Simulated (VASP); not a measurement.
Given:

```
CELL_PARAMETERS angstrom
      1.77628    -3.07661     0.00000
      1.77628     3.07661     0.00000
      0.00000     0.00000    14.67156
ATOMIC_POSITIONS crystal
  Te 0.33333 0.66667 0.87340
  Te 0.66667 0.33333 0.37340
  Te 0.66667 0.33333 0.12660
  Te 0.33333 0.66667 0.62660
  Mo 0.33333 0.66667 0.25000
  Mo 0.66667 0.33333 0.75000
```

All values below come from PBE GGA, VASP's PBE PAW potentials (set 64) (plane waves; VASP 6.6.1). Numerical set-up: 480 eV cut-off, 12×12×4 Γ-centred mesh, Gaussian smearing of 0.050 eV, potentials Te Mo_sv.

Without a dispersion term in the relaxation, distances and binding between the weakly bound layers, chains or molecules are unreliable, and so is what depends on them. Unless said otherwise, spin-orbit coupling is left out, though it shifts the bands of the heavy elements here.

Each row applies one change to this cell, which was relaxed at other settings and keeps the small stress of the first row; at a fixed cut-off the stress holds a Pulay part, so it need not integrate to ΔE exactly. Stress is in GPa, positive when the cell is compressed; gaps are those on the k-mesh, and 0.00 means metallic.

| change | ΔE (meV/atom) | σxx | σyy | σzz | largest shear component, with its sign (GPa) | largest force (eV/Å) | gap (eV) |
|---|---|---|---|---|---|---|---|
| none | 0.0 | 0.20 | 0.20 | 0.30 | 0.00 | 0.016 | 0.93 |
| uniaxial strain of +0.5 % along z with the ions relaxed | -0.3 | 0.21 | 0.21 | 0.30 | 0.00 | 0.005 | 0.94 |
| uniaxial strain of -0.5 % along z with the ions relaxed | 0.4 | 0.27 | 0.27 | 0.50 | 0.00 | 0.000 | 0.92 |
| uniaxial strain of +1.0 % along z with the ions relaxed | -0.6 | 0.20 | 0.20 | 0.27 | 0.00 | 0.000 | 0.95 |
| uniaxial strain of -1.0 % along z with the ions relaxed | 0.9 | 0.30 | 0.30 | 0.60 | 0.00 | 0.000 | 0.91 |
| uniaxial strain of +1.5 % along z with the ions relaxed | -0.8 | 0.19 | 0.19 | 0.22 | 0.00 | 0.002 | 0.96 |
| uniaxial strain of -1.5 % along z with the ions relaxed | 1.4 | 0.33 | 0.33 | 0.72 | 0.00 | 0.001 | 0.90 |
| uniaxial strain of +2.0 % along z with the ions relaxed | -1.0 | 0.18 | 0.18 | 0.18 | 0.00 | 0.004 | 0.97 |
| uniaxial strain of -2.0 % along z with the ions relaxed | 2.1 | 0.37 | 0.37 | 0.86 | 0.00 | 0.004 | 0.87 |
| uniaxial strain of +2.5 % along z with the ions relaxed | -1.1 | 0.15 | 0.15 | 0.10 | 0.00 | 0.002 | 0.98 |
| uniaxial strain of -2.5 % along z with the ions relaxed | … | … | … | … | … | … | … |
| uniaxial strain of +3.0 % along z with the ions relaxed | -1.2 | 0.13 | 0.13 | 0.06 | 0.00 | 0.003 | 0.98 |
| uniaxial strain of -3.0 % along z with the ions relaxed | … | … | … | … | … | … | … |

**Question.** Fill in the missing entries.

**Answer.** 
- uniaxial strain of -3.0 % along z with the ions relaxed, ΔE (meV/atom): 3.8
- uniaxial strain of -3.0 % along z with the ions relaxed, σxx: 0.46
- uniaxial strain of -3.0 % along z with the ions relaxed, σyy: 0.46
- uniaxial strain of -3.0 % along z with the ions relaxed, σzz: 1.17
- uniaxial strain of -3.0 % along z with the ions relaxed, largest shear component, with its sign (GPa): 0.00
- uniaxial strain of -3.0 % along z with the ions relaxed, largest force (eV/Å): 0.004
- uniaxial strain of -3.0 % along z with the ions relaxed, gap (eV): 0.82
- uniaxial strain of -2.5 % along z with the ions relaxed, ΔE (meV/atom): 2.9
- uniaxial strain of -2.5 % along z with the ions relaxed, σxx: 0.39
- uniaxial strain of -2.5 % along z with the ions relaxed, σyy: 0.39
- uniaxial strain of -2.5 % along z with the ions relaxed, σzz: 0.96
- uniaxial strain of -2.5 % along z with the ions relaxed, largest shear component, with its sign (GPa): 0.00
- uniaxial strain of -2.5 % along z with the ions relaxed, largest force (eV/Å): 0.005
- uniaxial strain of -2.5 % along z with the ions relaxed, gap (eV): 0.85

Failed runs are left out, and for metals the shear rows, which the mesh's noise covers.

The compound is MoTe2 in the 2H layered structure.
